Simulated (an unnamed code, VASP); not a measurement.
# CF: VASP beside the unnamed code

Aim: how closely do two programs agree when they are given the same cell, functional and k mesh? Of the first pair: The structure shown is the start of the unnamed-code relaxation below; VASP solves that cell, so the two are compared at the walk's first step.

Main program and level: unnamed code; plane waves, with VASP 6.6.1 beside it; PBEsol with D3(BJ).

### Step 1. Set-up

The cell holds 8 atoms: 4 C and 4 F. Its edges and angles: a = 2.610 Å, b = 2.610 Å, c = 45.600 Å, α = 90.0°, β = 90.0°, γ = 120.0°. Vacuum lies along c.

### Step 2. The unnamed code: relaxation, PBEsol with D3(BJ)

The unnamed code runs on its PAW soft_1 files.

The two programs are compared at the cell with which this relaxation starts, whose forces are those of its first step.

Input file input.yaml:

```yaml
crystal:
  lattice:
    - [2.61, 0.0, 0.0]
    - [-1.305, 2.2603263039, 0.0]
    - [0.0, 0.0, 45.6]
  atoms:
    - { symbol: C, position: [0.3333333333, 0.6666666667, 0.4401315789] }
    - { symbol: C, position: [0.6666666667, 0.3333333333, 0.4291666667] }
    - { symbol: F, position: [0.3333333333, 0.6666666667, 0.4703947368] }
    - { symbol: F, position: [0.6666666667, 0.3333333333, 0.3989035087] }
    - { symbol: C, position: [0.3333333333, 0.6666666667, 0.5708333333] }
    - { symbol: C, position: [0.6666666667, 0.3333333333, 0.5598684211] }
    - { symbol: F, position: [0.3333333333, 0.6666666667, 0.6010964913] }
    - { symbol: F, position: [0.6666666667, 0.3333333333, 0.5296052632] }
  periodic: [true, true, false]
kpoints:
  mp_grid: { grid: [9, 9, 1] }
hamiltonian:
  xc: pbesol
  dispersion: d3bj
  pseudopotentials: { kind: paw, paw: { folder: soft_1 }, xc_functional: pbe }
scf:
  occupations: { method: fermi_dirac, width: 0.02 }
relax:
  f_tol: 0.01
  max_steps: 100
  cell: {}
output:
  write_density: true
  write_potential: true
  elf: true
  volumetric_format: npy
```

The run is started by

```
$ dft run input.yaml --threads 4 --pin off --max-ram 17510MiB --backend cpu --events-out ev --progress --plain --runs-dir out
```

Numbers of over 12 decimals in the logs are rounded to 6 here.

The program printed:

```text
Engine: dft, aarch64-unknown-linux-gnu
Pseudopotentials: kind: paw
Pseudopotential: C, paw, valence charge 4, recommended cutoff 420 eV (normal), soft_1/C.paw
Pseudopotential: F, paw, valence charge 7, recommended cutoff 420 eV (normal), soft_1/F.paw
Functional definition: PBEsol
  exchange = pbesol_x
  correlation = pbesol_c
Crystal: 8 atoms, lattice volume = 269.015 Å³
Basis set: ecut = 420 eV, 5391 PW (Γ), exchange–correlation on 36×36×640 points (8 copies of the dense FFT grid, shifted against one another)
Bands: 30, of which v1, the nominal top of the filled ones, is band 22 counted from 1 (21 counted from 0)
Symmetry: 12 space group operations
Space group: P-3m1 (ITA 164), of the structure as read, at distance tolerance 6.5e-5 Å
k-points: 12 of 81
Non-local potential: C, projectors of the file, l = 0: 2, l = 1: 2, l = 2: 1
Non-local potential: F, projectors of the file, l = 0: 2, l = 1: 2, l = 2: 1
PAW form: soft (Blöchl's): semilocal exchange-correlation on the pseudo side does not see the compensation charge
PAW frozen core: C, regenerated for the run's functional, and the local potential with it (the file was generated under x = pbe(κ = 0.804, μ = 0.219515), c = pbe(β = 0.066725))
PAW frozen core: F, regenerated for the run's functional, and the local potential with it (the file was generated under x = pbe(κ = 0.804, μ = 0.219515), c = pbe(β = 0.066725))
PAW one-centre angular grid: C, 110 points (default); XC on 64 Gauss nodes
PAW one-centre angular grid: F, 110 points (default); XC on 64 Gauss nodes
Initial density: superposition of atomic densities (neutral atoms: chi_scale 0, normalization atom)
Initial wavefunctions: pseudopotential atomic-orbital guess
Functional: x = pbesol(κ = 0.804, μ = 0.123457), c = pbesol(β = 0.046)
SCF iter   1: F=—  HF=-4186.275514 eV  |F-HF|=—  |Δ(HF+E_count)|=         —  Δρ=6.16e-2  dr2=4.44e0  ethr=3.10e-3  ⟨swp⟩=11.7  Hψ=2522  notcnv=0
preconditioner: auto → Resta (q_TF=auto, 2.018 Å⁻¹)  ε∞=1.7  [insulator: Δε(μ)=3.477 eV  Ē_g=18.574 eV  σ=0.020 eV  W_gap=1.00  n_scr=28 (ndim 8)  ℏωp=15.0 eV  f_vac=0.738  D(μ)=0.00/eV (n_scr^D=0)  ε∞_Penn≈1.7  vacuum switching on, ρ_ref=2.5e-2 e/Å³]
SCF iter   2: F=—  HF=-4185.092221 eV  |F-HF|=—  |Δ(HF+E_count)|=    1.18e0  Δρ=2.92e-2  dr2=8.15e-1  ethr=3.10e-3  ⟨swp⟩=2.7  Hψ=791  notcnv=0  defer=38
SCF iter   3: F=—  HF=-4184.924367 eV  |F-HF|=—  |Δ(HF+E_count)|=   1.68e-1  Δρ=1.17e-2  dr2=2.22e-1  ethr=1.85e-3  ⟨swp⟩=3.8  Hψ=835  notcnv=0  defer=40
SCF iter   4: F=—  HF=-4184.878135 eV  |F-HF|=—  |Δ(HF+E_count)|=   4.62e-2  Δρ=1.46e-3  dr2=2.25e-3  ethr=5.05e-4  ⟨swp⟩=3.3  Hψ=791  notcnv=0  defer=40
SCF iter   5: F=—  HF=-4184.878212 eV  |F-HF|=—  |Δ(HF+E_count)|=   7.77e-5  Δρ=3.05e-4  dr2=1.94e-4  ethr=5.12e-6  ⟨swp⟩=3.6  Hψ=974  notcnv=0  defer=40
SCF iter   6: F=—  HF=-4184.878209 eV  |F-HF|=—  |Δ(HF+E_count)|=   3.75e-6  Δρ=1.95e-4  dr2=1.23e-4  ethr=4.40e-7  ⟨swp⟩=3.2  Hψ=719  notcnv=0  defer=40
SCF iter   7: F=—  HF=-4184.878191 eV  |F-HF|=—  |Δ(HF+E_count)|=   1.80e-5  Δρ=5.45e-5  dr2=7.33e-6  ethr=2.79e-7  ⟨swp⟩=2.7  Hψ=477  notcnv=0  defer=40
SCF iter   8: F=—  HF=-4184.878273 eV  |F-HF|=—  |Δ(HF+E_count)|=   8.23e-5  Δρ=1.46e-5  dr2=3.46e-7  ethr=1.67e-8  ⟨swp⟩=3.1  Hψ=727  notcnv=0  defer=40
SCF iter   9: F=-4184.878273 eV  HF=-4184.878273 eV  |F-HF|=4.69e-9  |Δ(HF+E_count)|=   3.42e-8  Δρ=5.94e-6  dr2=3.52e-8  ethr=2.27e-10  ⟨swp⟩=13.5  Hψ=3280  notcnv=0
SCF 1 converged in 9 iterations: F = -4184.878273 eV  dr2 = 3.52e-8
  greatest PAW one-centre occupation: 0.933 electrons in one spin orbital (limit 2), on the F atom at site 7 (counted from 0), in its partial waves of l = 0
relax step   1: F+E_penalty+E_count = -4184.87827283 eV  Δ(F+E_penalty+E_count) = +0.000e0 eV  max|allowed force component| = 7.384e-1 eV/Å  Δτ_max = 0.0000 Å  P = -6.776 N/m  Ω = 269.015 Å³  fix = [c, alpha, beta]  reactions: c -0.000 N/m  (9 SCF iters, dr2 threshold 1.00e-7 eV, accepted)
[...]
relax step   8: F+E_penalty+E_count = -4184.93994647 eV  Δ(F+E_penalty+E_count) = +7.939e-6 eV  max|allowed force component| = 1.009e-4 eV/Å  Δτ_max = 0.0008 Å  P = +0.000 N/m  Ω = 262.357 Å³  energy of the carried Pulay correction = +3.591e-4 eV  fix = [c, alpha, beta]  reactions: c +0.000 N/m  (6 SCF iters, dr2 threshold 8.61e-9 eV, accepted)
[...]
relax step   9: F+E_penalty+E_count = -4184.93963095 eV  Δ(F+E_penalty+E_count) = +3.155e-4 eV  max|allowed force component| = 1.286e-4 eV/Å  Δτ_max = 0.0000 Å  P = -0.006 N/m  Ω = 262.357 Å³  fix = [c, alpha, beta]  reactions: c -0.000 N/m  stress off target by 5.79e-3 N/m on what of the cell is left free  SCF on the basis re-selected at this cell (its energy is not comparable with the rows above)  (6 SCF iters)
basis re-selected at this cell: Δ(F+E_penalty+E_count) = +3.155e-4 eV, ΔP = -0.006 N/m vs the last step (what re-selecting the basis moved, of the pressure what is left beyond the Pulay correction that the steps carried, after the strain that the cell walked since its last selection, with what the two solves' SCF thresholds leave and, on support functions, any second-order correction that the steps lacked; it is no m [...]
WARN: The output density's exchange-correlation potential varies sharply where the density is thin. Do not read a vacuum level from v_tot or v_xc, or from such a field of the output density. On a cell that repeats whose density bears no net charge and no dipole along the vacuum's axis use v_es (v_loc + v_h of the components); under efield.dipole_correction with no amplitude use v_es + v_field, which holds any externa [...]
SCF converged after 6 iterations
Free energy (F): -4184.939631 eV
Harris-Foulkes:  -4184.939631 eV  (|F-HF|=1.16e-10)
Internal energy: -4184.939631 eV  (E = F + TS)
E sigma→0 (E₀):  -4184.939631 eV
Fermi energy:    -6.080663 eV
--- Per-component energies (eV) ---
  E_band       = -766.015486
  E_kinetic    = 1138.645314
  E_local      = -236652.416723  (includes V_loc(G=0)·N_el)
  E_nonlocal   = 441.848329
  E_hartree    = 117622.591352
  E_xc         = -487.863596
  E_vxc        = -619.635255  (∫ρ·V_xc dr)
  E_paw        = -1174.958496  (= ΣΔE_a)
  E_vpaw       = -319.642690  (= ΣTr[D̂ρ^β])
  E_aug_tail   = 0.002759  (compensation charges beyond the density's cutoff)
  E_ewald      = 114927.343916
  E_disp       = -0.386658  (pairwise vdW)
  E_core_change = 0.254173  (= ΣΔE_core)
  E_smearing   = -0.000000  (= −TS)
  E_closure    = 0.000000  (closes the sum)
  Σ components = -4184.939631   (vs F -4184.939631, Δ=0.00e0)
--- Forces (eV/Å), atoms counted from 1 ---
  atom   1  C     -0.00000000    -0.00000000    -0.00001317
  atom   2  C     -0.00000000     0.00000000    -0.00005971
  atom   3  F      0.00000000     0.00000000    -0.00001520
  atom   4  F     -0.00000000    -0.00000000     0.00012862
  atom   5  C     -0.00000000    -0.00000000     0.00005971
  atom   6  C      0.00000000     0.00000000     0.00001317
  atom   7  F      0.00000000     0.00000000    -0.00012862
  atom   8  F     -0.00000000    -0.00000000     0.00001520
  max |Σ_I F_I| component: 7.63e-17 eV/Å
--- 2D stress c σ (N/m, compression-positive) ---
       -0.005794       0.000000      -0.000000
        0.000000      -0.005794       0.000000
       -0.000000       0.000000      -0.000000
  P = ½ c Tr σ = -0.0058 N/m
--- Band table (eV; the first three rows and the last of 12) ---
  k-point 0: bands = [... 18 lower, -7.5770, -7.5770, -7.5698, -7.5698, -4.6160, -4.3302, -0.1663, -0.1572, ... 4 higher]
  k-point 1: bands = [... 18 lower, -8.3587, -8.3507, -7.8681, -7.8577, -4.0003, -3.7218, -0.0820 (-0.0820°), -0.0502 (-0.0502°), ... 4 higher]
  k-point 2: bands = [... 18 lower, -9.7958, -9.7682, -8.4016, -8.3840, -3.0787, -2.8948, 0.1527 (0.1528°), 0.2960 (0.2961°), ... 4 higher]
  k-point 11: bands = [... 18 lower, -11.3440, -11.3440, -10.7654, -10.6859, 1.3839, 1.3839, 1.4447, 1.4447, ... 4 higher]
  ° read free of the cell's end (the report's vacuum.weakly_bound_levels)
--- Relaxed structure (7 steps of the walk, 7 accepted, 2 SCFs on fresh bases) ---
  F+E_penalty+E_count = -4184.93963095 eV   max|allowed force component| = 1.286e-4 eV/Å   (the final SCF, on the basis selected at the relaxed cell)
  cell:  # Å, volume = 262.3574 Å³
    - [2.577502, 0.0, 0]
    - [-1.288751, 2.232182, 0]
    - [0, 0, 45.6]
  atoms:
    - { symbol: C, position: [0.333333, 0.666667, 0.441101] }
    - { symbol: C, position: [0.666667, 0.333333, 0.430284] }
    - { symbol: F, position: [0.333333, 0.666667, 0.470996] }
    - { symbol: F, position: [0.666667, 0.333333, 0.400383] }
    - { symbol: C, position: [0.333333, 0.666667, 0.569716] }
    - { symbol: C, position: [0.666667, 0.333333, 0.558899] }
    - { symbol: F, position: [0.333333, 0.666667, 0.599617] }
    - { symbol: F, position: [0.666667, 0.333333, 0.529004] }
```

Wall time 12 s (4 threads of Arm Neoverse V2, shared host); peak memory 0.6 GiB.

### Step 3. VASP: single point, PBEsol with D3(BJ), start cell, pair 1

The same cell, functional, mesh and smearing now go to VASP, with its own data sets.

Lines of VASP's logs that name or quote its potential files are left out.

Input file INCAR:

```
SYSTEM = CF
PREC = Accurate
ENCUT = 520
EDIFF = 1E-06
NELM = 120
ISMEAR = -1
SIGMA = 0.02
LREAL = .FALSE.
ALGO = Normal
GGA = PS
IVDW = 12
NBANDS = 30
LORBIT = 11
LWAVE = .FALSE.
LCHARG = .FALSE.
ISIF = 2
LDIPOL = .TRUE.
IDIPOL = 3
DIPOL = 0.5 0.5 0.5
LVHAR = .TRUE.
LASPH = .TRUE.
GGA_COMPAT = .FALSE.
EFERMI = MIDGAP
NELMDL = -8
KPAR = 2
```

Input file POSCAR:

```
CF
1.0
    2.6100000000      0.0000000000      0.0000000000
   -1.3050000000      2.2603260000      0.0000000000
    0.0000000000      0.0000000000     45.6000000000
C F
4 4
Direct
    0.3333333333      0.6666666667      0.4401315789
    0.6666666667      0.3333333333      0.4291666667
    0.3333333333      0.6666666667      0.5708333333
    0.6666666667      0.3333333333      0.5598684211
    0.3333333333      0.6666666667      0.4703947368
    0.6666666667      0.3333333333      0.3989035088
    0.3333333333      0.6666666667      0.6010964912
    0.6666666667      0.3333333333      0.5296052632
```

Input file KPOINTS:

```
Automatic mesh
0
Gamma
9 9 1
0 0 0
```

PAW data sets: C and F (PBE family, release 64).

The run is started by

```
$ mpirun -np 2 vasp_std
```

The program printed:

```text
[banner, memory and clock lines left out]
running    2 mpi-ranks, on    1 nodes
 distrk:  each k-point on    1 cores,    2 groups
 distr:  one band on    1 cores,    1 groups

 POSCAR found type information on POSCAR C F
 POSCAR found :  2 types and       8 ions
|                                                                             |
|               ----> ADVICE to this user running VASP <----                  |
|                                                                             |
|     You enforced a specific xc type in the INCAR file but a different       |
|     [... a line on the potential file left out ...]
|     I HOPE YOU KNOW WHAT YOU ARE DOING!                                     |
|                                                                             |

 LDA part: xc-table for (Slater+PW92), standard interpolation
 POSCAR, INCAR and KPOINTS ok, starting setup
 FFT: planning ... GRIDC
 FFT: planning ... GRID_SOFT
 FFT: planning ... GRID
 WAVECAR not read
 entering main loop
       N       E                     dE             d eps       ncg     rms          rms(c)
DAV:   1     0.405006304971E+03    0.40501E+03   -0.20385E+04   840   0.119E+03
DAV:   2    -0.888699453850E+01   -0.41389E+03   -0.38606E+03  1032   0.292E+02
DAV:   3    -0.544164192869E+02   -0.45529E+02   -0.45410E+02   948   0.112E+02
DAV:   4    -0.550136218744E+02   -0.59720E+00   -0.59559E+00   946   0.148E+01
DAV:   5    -0.550246207738E+02   -0.10999E-01   -0.10989E-01   910   0.189E+00
DAV:   6    -0.550249995059E+02   -0.37873E-03   -0.37793E-03   956   0.326E-01
DAV:   7    -0.550250137136E+02   -0.14208E-04   -0.14192E-04   946   0.565E-02
DAV:   8    -0.550250143439E+02   -0.63032E-06   -0.62831E-06   890   0.106E-02    0.108E+01
DAV:   9    -0.536021688426E+02    0.14228E+01   -0.23593E+00   822   0.123E+01    0.595E+00
DAV:  10    -0.533205514693E+02    0.28162E+00   -0.64133E-01   918   0.553E+00    0.195E+00
DAV:  11    -0.533168973923E+02    0.36541E-02   -0.10271E-01   928   0.238E+00    0.420E-01
DAV:  12    -0.533157630243E+02    0.11344E-02   -0.13276E-02   880   0.109E+00    0.212E-01
DAV:  13    -0.533154544435E+02    0.30858E-03   -0.37343E-03   940   0.431E-01    0.383E-02
DAV:  14    -0.533154627728E+02   -0.83293E-05   -0.17743E-04   954   0.983E-02    0.167E-02
DAV:  15    -0.533154943772E+02   -0.31604E-04   -0.17908E-05   856   0.313E-02    0.644E-03
DAV:  16    -0.533155122233E+02   -0.17846E-04   -0.39424E-06   912   0.146E-02    0.298E-03
DAV:  17    -0.533155254320E+02   -0.13209E-04   -0.12051E-06   776   0.958E-03    0.133E-03
DAV:  18    -0.533155322215E+02   -0.67894E-05   -0.27456E-07   690   0.457E-03    0.876E-04
DAV:  19    -0.533155404579E+02   -0.82364E-05   -0.34113E-07   728   0.390E-03    0.621E-04
DAV:  20    -0.533155481516E+02   -0.76937E-05   -0.33714E-07   756   0.258E-03    0.298E-04
DAV:  21    -0.533155513880E+02   -0.32364E-05   -0.11655E-07   704   0.136E-03    0.204E-04
DAV:  22    -0.533155527371E+02   -0.13491E-05   -0.33540E-08   674   0.770E-04    0.128E-04
DAV:  23    -0.533155532328E+02   -0.49575E-06   -0.80104E-09   600   0.437E-04
   1 F= -.53688949E+02 E0= -.53688949E+02  d E =0.000000E+00
```

Hardware: 2 MPI ranks of Intel Xeon 6975P-C (Granite Rapids), shared host.

Parts of OUTCAR (step 3):

```text
ion  position               nearest neighbor table
   1  0.333  0.667  0.440-   5 1.38   2 1.59   2 1.59   2 1.59
   2  0.667  0.333  0.429-   6 1.38   1 1.59   1 1.59   1 1.59
   3  0.333  0.667  0.571-   7 1.38   4 1.59   4 1.59   4 1.59
   4  0.667  0.333  0.560-   8 1.38   3 1.59   3 1.59   3 1.59
   5  0.333  0.667  0.470-   1 1.38
   6  0.667  0.333  0.399-   2 1.38
   7  0.333  0.667  0.601-   3 1.38
   8  0.667  0.333  0.530-   4 1.38

  LATTYP: Found a hexagonal cell.
 ALAT       =     2.6100000000
 C/A-ratio  =    17.4712643678

 Subroutine GETGRP returns: Found 12 space group operations
 (whereof 12 operations were pure point group operations)

The static configuration has the point symmetry D_3d.

 Found     12 irreducible k-points:

   k-points           NKPTS =     12   k-points in BZ     NKDIM =     12   number of bands    NBANDS=     30

   dimension x,y,z NGX =    20 NGY =   20 NGZ =  350
   dimension x,y,z NGXF=    40 NGYF=   40 NGZF=  700

   ENCUT  =  520.0 eV  38.22 Ry    6.18 a.u.   4.85  4.85 84.79*2*pi/ulx,y,z

   NELECT =      44.0000    total number of electrons

 k-points in reciprocal lattice and weights: Automatic mesh
   0.00000000  0.00000000  0.00000000       0.012
   0.11111111  0.00000000  0.00000000       0.074
   0.22222222  0.00000000  0.00000000       0.074
   0.33333333  0.00000000  0.00000000       0.074
   0.44444444  0.00000000  0.00000000       0.074
   0.11111111  0.11111111  0.00000000       0.074
   0.22222222  0.11111111  0.00000000       0.148
   0.33333333  0.11111111  0.00000000       0.148
   0.44444444  0.11111111  0.00000000       0.074
   0.22222222  0.22222222  0.00000000       0.074
   0.33333333  0.22222222  0.00000000       0.148
   0.33333333  0.33333333  0.00000000       0.025

 dipolmoment           0.000000      0.000000     -0.000000 electrons x Angstroem

 average (electrostatic) potential at core
       1 -61.3142       2 -61.3149       3 -61.3149       4 -61.3142       5 -84.8079
       6 -84.8057       7 -84.8057       8 -84.8079

 E-fermi :  -3.8600

 k-point     1 :       0.0000    0.0000    0.0000
  band No.  band energies     occupation
    ...
     18      -8.3602      2.00000
     19      -5.3064      2.00000
     20      -5.3064      2.00000
     21      -5.2999      2.00000
     22      -5.2999      2.00000
     23      -2.4201      0.00000
     24      -2.1542      0.00000
     25       1.9463      0.00000
     26       1.9464      0.00000
     27       1.9502      0.00000
    ...

 k-point     2 :       0.1111    0.0000    0.0000
  band No.  band energies     occupation
    ...
     18      -8.4045      2.00000
     19      -6.0639      2.00000
     20      -6.0572      2.00000
     21      -5.5829      2.00000
     22      -5.5736      2.00000
     23      -1.8262      0.00000
     24      -1.5658      0.00000
     25       2.0249      0.00000
     26       2.0598      0.00000
     27       2.7049      0.00000
    ...

 k-point     3 :       0.2222    0.0000    0.0000
  band No.  band energies     occupation
    ...
     18      -8.5351      2.00000
     19      -7.4394      2.00000
     20      -7.4129      2.00000
     21      -6.0895      2.00000
     22      -6.0739      2.00000
     23      -0.9273      0.00000
     24      -0.7534      0.00000
     25       2.1803      0.00000
     26       2.3165      0.00000
     27       3.7407      0.00000
    ...

 Edisp (eV)   -0.37340

  Total      -2.57143    -2.57143    -2.81897     0.00000     0.00000    -0.00000
  in kB     -15.31470   -15.31470   -16.78901     0.00000     0.00000    -0.00000
  external pressure =      -15.81 kB  Pullay stress =        0.00 kB

  energy-cutoff  :      520.00
  volume of cell :      269.01
      direct lattice vectors                 reciprocal lattice vectors
     2.610000000  0.000000000  0.000000000     0.383141762  0.221207029  0.000000000
    -1.305000000  2.260326000  0.000000000     0.000000000  0.442414059  0.000000000
     0.000000000  0.000000000 45.600000000     0.000000000  0.000000000  0.021929825

 POSITION                                       TOTAL-FORCE (eV/Angst)
 -----------------------------------------------------------------------------------
     -0.00000      1.50688     20.07000         0.000000     -0.000000     -0.207592
      1.30500      0.75344     19.57000         0.000000      0.000000      0.219920
     -0.00000      1.50688     26.03000        -0.000000      0.000000     -0.219920
      1.30500      0.75344     25.53000        -0.000000     -0.000000      0.207592
     -0.00000      1.50688     21.45000         0.000000      0.000000     -0.360687
      1.30500      0.75344     18.19000         0.000000      0.000000      0.354867
     -0.00000      1.50688     27.41000        -0.000000      0.000000     -0.354867
      1.30500      0.75344     24.15000         0.000000      0.000000      0.360687
 -----------------------------------------------------------------------------------
    total drift:                                0.000000      0.000000      0.000000

  FREE ENERGIE OF THE ION-ELECTRON SYSTEM (eV)
  ---------------------------------------------------
  free  energy   TOTEN  =       -53.6889489109 eV

  energy  without entropy=      -53.6889489109  energy(sigma->0) =      -53.68894891

 vacuum level on the upper side and lower side of the slab         2.502         2.502

 total charge
# of ion       s       p       d       tot
------------------------------------------
    1        0.819   1.610   0.000   2.428
    2        0.819   1.610   0.000   2.428
    3        0.819   1.610   0.000   2.428
    4        0.819   1.610   0.000   2.428
    5        1.751   4.349   0.000   6.100
    6        1.751   4.349   0.000   6.100
    7        1.751   4.349   0.000   6.100
    8        1.751   4.349   0.000   6.100
--------------------------------------------------
tot         10.279  23.834   0.000  34.113

[... 3 further parts left out ...]
```

(Continued in part 2 of 2.)

[Lines on the potential files, build, host, timing and source positions are cut from VASP's logs without a mark.]

[Logs are printed without paths, hosts, clocks, repeated set-up lines and the standing remarks that a program may print on its own settings, such as how far it seeks lower states.]

[Hosts, paths, dates, database ids (printed as entryN), source tags and the programs' standing remarks are cut or masked in the printed files.]

[VASP runs that did not converge can be left out without a line of their own.]
